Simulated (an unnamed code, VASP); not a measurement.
# MoS2 in two plane-wave programs, part 3 of 3

Aim: how closely do two programs agree when they are given the same cell, functional and k mesh? Of the first pair: The structure shown is the start of the unnamed-code relaxation below; VASP solves that cell, so the two are compared at the walk's first step.

VASP 6.6.1 and the unnamed code.

So far. Step 6 (VASP: single point, PBEsol, relaxed cell, pair 2): The run ends at a pressure of -0.05 GPa, with forces up to 0.028 eV/Å.

## 8. The unnamed code: relaxation, PBEsol

Level of this step: the unnamed code beside VASP: Kohn-Sham DFT, plane waves, PBEsol (unnamed code).

The two programs are compared at the cell with which this relaxation starts, whose forces are those of its first step.

The structure compared here is the start of the unnamed-code relaxation; VASP solves that cell, so the two are compared at the walk's first step.

The input, input.yaml:

```yaml
crystal:
  lattice:
    - [1.0e-10, -5.391433109, 0.0]
    - [-4.6691180352, -2.6957165546, 0.0]
    - [0.0, 0.0, -29.504]
  atoms:
    - { symbol: Mo, position: [0.3333334828, 0.3333331567, 0.6610629067] }
    - { symbol: Mo, position: [0.0235588537, -0.0471179296, 0.661062916] }
    - { symbol: Mo, position: [0.6431076635, 0.713784773, 0.6610628974] }
    - { symbol: S, position: [0.3390517622, 0.6609482102, 0.6053615579] }
    - { symbol: S, position: [0.9942817449, 0.3333331409, 0.6092029048] }
    - { symbol: S, position: [0.6666662855, 1.0057186489, 0.6053616773] }
    - { symbol: S, position: [0.6723851226, 0.3333331538, 0.7129229152] }
    - { symbol: S, position: [0.3276148682, 0.0057184499, 0.7167642665] }
    - { symbol: S, position: [9.2e-09, 0.6609481889, 0.7167642577] }
  periodic: [true, true, false]
kpoints:
  mp_grid: { grid: [9, 9, 1] }
hamiltonian:
  xc: pbesol
  pseudopotentials: { kind: paw, paw: { folder: soft_1 }, xc_functional: pbe }
scf:
  occupations: { method: methfessel_paxton, width: 0.2 }
output:
  forces: true
  stress: true
  eigenvalues: true
  write_density: true
  write_potential: true
  elf: true
  volumetric_format: npy
relax:
  adjacent_minimum: "off"
  f_tol: 0.002
  max_steps: 120
  cell: { stress_2d_tol: 0.005 }
```

Started as:

```
$ dft run input.yaml --threads 4 --pin off --max-ram 16384MiB --backend cpu --events-out ev --progress --plain --runs-dir out
```

Numbers of over 12 decimals in the logs are rounded to 6 here.

Log:

```text
[...]
Crystal: 9 atoms, lattice volume = 742.711 Å³
Basis set: ecut = 420 eV, 14337 PW (Γ), exchange–correlation on 80×80×400 points (8 copies of the dense FFT grid, shifted against one another)
Bands: 48, of which v1, the nominal top of the filled ones, is band 39 counted from 1 (38 counted from 0)
Symmetry: 4 space group operations
[...]
- { symbol: Mo, position: [0.025464, -0.050927, 0.661063] }
    - { symbol: Mo, position: [0.641203, 0.717594, 0.661063] }
    - { symbol: S, position: [0.342423, 0.659676, 0.606460] }
    - { symbol: S, position: [0.989099, 0.333333, 0.612540] }
    - { symbol: S, position: [0.668766, 1.006990, 0.606460] }
    - { symbol: S, position: [0.677568, 0.333333, 0.709586] }
    - { symbol: S, position: [0.324243, 0.00699043, 0.715666] }
    - { symbol: S, position: [-0.00209949, 0.659676, 0.715666] }
[key lines of the parts left out:]
SCF converged after 10 iterations
Free energy (F): -20008.293890 eV
Fermi energy:    -5.227916 eV
P = ½ c Tr σ = -0.0005 N/m
```

It took 4 min on 4 threads of Arm Neoverse V1, shared host; peak memory 1.7 GiB.

## 9. VASP: single point, PBEsol, start cell, pair 3

The same cell, functional, mesh and smearing now go to VASP, with its own data sets.

The input, INCAR:

```
SYSTEM = MoS2
PREC = Accurate
ENCUT = 400
EDIFF = 1E-06
NELM = 120
ISMEAR = 1
SIGMA = 0.2
LREAL = .FALSE.
ALGO = Normal
GGA = PS
NBANDS = 48
LASPH = .TRUE.
LORBIT = 11
LWAVE = .FALSE.
LCHARG = .FALSE.
ISIF = 2
LDIPOL = .TRUE.
IDIPOL = 3
DIPOL = 0.5 0.5 0.661
LVHAR = .TRUE.
GGA_COMPAT = .FALSE.
NELMDL = -8
KPAR = 2
```

The input, POSCAR:

```
MoS2
1.0
    0.0000000000     -5.3914330000      0.0000000000
   -4.6691180000     -2.6957170000      0.0000000000
    0.0000000000      0.0000000000    -29.5040000000
Mo S
3 6
Direct
    0.3333333595      0.3333334047      0.6610629067
    0.0235590577      0.9528818933      0.6610629067
    0.6431075828      0.7137847020      0.6610629067
    0.3390517476      0.6609481705      0.6053616120
    0.9942815712      0.3333334047      0.6092029216
    0.6666664957      0.0057184248      0.6053616120
    0.6723849623      0.3333334047      0.7129229257
    0.3276148930      0.0057184248      0.7167642354
    0.9999999593      0.6609481705      0.7167642354
```

The input, KPOINTS:

```
Automatic mesh
0
Gamma
9 9 1
0 0 0
```

PAW data sets: Mo_sv and S (PBE family, release 64).

Started as:

```
$ mpirun -np 2 vasp_std
```

Log:

```text
[... set-up lines as in an earlier step ...]
 entering main loop
       N       E                     dE             d eps       ncg     rms          rms(c)
DAV:   1     0.575451229532E+03    0.57545E+03   -0.33880E+04  3200   0.101E+03
DAV:   2    -0.441355259117E+01   -0.57986E+03   -0.56551E+03  3352   0.254E+02
DAV:   3    -0.703966579242E+02   -0.65983E+02   -0.65093E+02  2824   0.815E+01
DAV:   4    -0.723359490915E+02   -0.19393E+01   -0.19132E+01  3104   0.149E+01
[...]
DAV:  29    -0.679022644668E+02   -0.41655E-05   -0.13388E-07  1784   0.688E-04    0.262E-04
DAV:  30    -0.679022654924E+02   -0.10256E-05   -0.27804E-08  1776   0.416E-04    0.126E-04
DAV:  31    -0.679022659169E+02   -0.42447E-06   -0.12544E-08  1688   0.257E-04
   1 F= -.67902266E+02 E0= -.67904837E+02  d E =0.771433E-02
```

From OUTCAR (step 9):

```text
  Total        3.9325217      1.3820311     -2.7240419      0.0000004     -0.9010876      0.0000000
  in kB        8.4832399      2.9813190     -5.8763060      0.0000009     -1.9438272      0.0000000
  external PRESSURE =       1.8627510 kB  Pullay stress =       0.0000000 kB

 POSITION                                       TOTAL-FORCE (eV/Angst)
 -----------------------------------------------------------------------------------
     -1.55637     -2.69572    -19.50400        -0.000000     -0.000000      0.000000
     -4.44912     -2.69572    -19.50400        -0.385146     -0.000000      0.000000
     -3.33275     -5.39143    -19.50400         0.385146      0.000000      0.000000
     -3.08604     -3.60970    -17.86059         0.011165     -0.208281     -0.137525
     -1.55637     -6.25917    -17.97392        -0.000000      0.153250     -0.484384
     -0.02670     -3.60970    -17.86059        -0.011165     -0.208281     -0.137525
     -1.55637     -4.52369    -21.03408        -0.000000     -0.153250      0.484384
     -0.02670     -1.78173    -21.14741        -0.011165      0.208281      0.137525
     -3.08604     -7.17316    -21.14741         0.011165      0.208281      0.137525
 -----------------------------------------------------------------------------------
    total drift:                                0.000775     -0.001126      0.003161

  FREE ENERGIE OF THE ION-ELECTRON SYSTEM (eV)
  ---------------------------------------------------
  free  energy   TOTEN  =       -67.9022659169 eV

  energy  without entropy=      -67.9099802423  energy(sigma->0) =      -67.90483736

[... 1 part as in an earlier step ...]

[... 2 further parts left out ...]
[key lines of the parts left out:]
E-fermi :  -2.4085
```

The run ends at a pressure of 0.19 GPa, with forces up to 0.51 eV/Å.

## 10. Side by side

Forces (eV/Å; atoms numbered as in POSCAR):

| atom | unnamed code x, y, z | VASP x, y, z |
| --- | --- | --- |
| Mo1 | 0.000, 0.000, 0.000 | 0.000, 0.000, 0.000 |
| Mo2 | -0.381, 0.000, 0.000 | -0.385, 0.000, 0.000 |
| Mo3 | 0.381, 0.000, 0.000 | 0.385, 0.000, 0.000 |
| S4 | 0.013, -0.210, -0.143 | 0.011, -0.208, -0.138 |
| S5 | 0.000, 0.157, -0.491 | 0.000, 0.153, -0.484 |
| S6 | -0.013, -0.210, -0.143 | -0.011, -0.208, -0.138 |
| S7 | 0.000, -0.157, 0.491 | 0.000, -0.153, 0.484 |
| S8 | -0.013, 0.210, 0.143 | -0.011, 0.208, 0.138 |
| S9 | 0.013, 0.210, 0.143 | 0.011, 0.208, 0.138 |

The forces differ by 3.4 meV/Å r.m.s., which is 1.7 % of the r.m.s. force of 0.198 eV/Å (both taken over all components). Where the cell holds vacuum, a pressure given here is an average over it and none of the material.

## 11. Summary of results

| Item | Value |
| --- | --- |
| r.m.s. force difference (single point, PBEsol, start cell, pair 1) | 1.2 % of the r.m.s. force |
| difference in gap on the k mesh (single point, PBEsol, relaxed cell, pair 2) | 0.0037 eV |
| r.m.s. force difference (single point, PBEsol, relaxed cell, pair 2) | 8.6 meV/Å |
| r.m.s. force difference (single point, PBEsol, start cell, pair 3) | 3.4 meV/Å |

What this shows: The r.m.s. force difference is 8.6 meV/Å (single point, PBEsol, relaxed cell, pair 2), within the 12 meV/Å picked in this series as the mark of a large difference. 1 further pair of this series is not shown here. How closely two codes agree says nothing of how well the functional describes the real material.

[Lines on the potential files, build, host, timing and source positions are cut from VASP's logs without a mark.]

[Logs are printed without paths, hosts, clocks, repeated set-up lines and the standing remarks that a program may print on its own settings, such as how far it seeks lower states.]

[Hosts, paths, dates, database ids (printed as entryN), source tags and the programs' standing remarks are cut or masked in the printed files.]

[VASP runs that did not converge can be left out without a line of their own.]
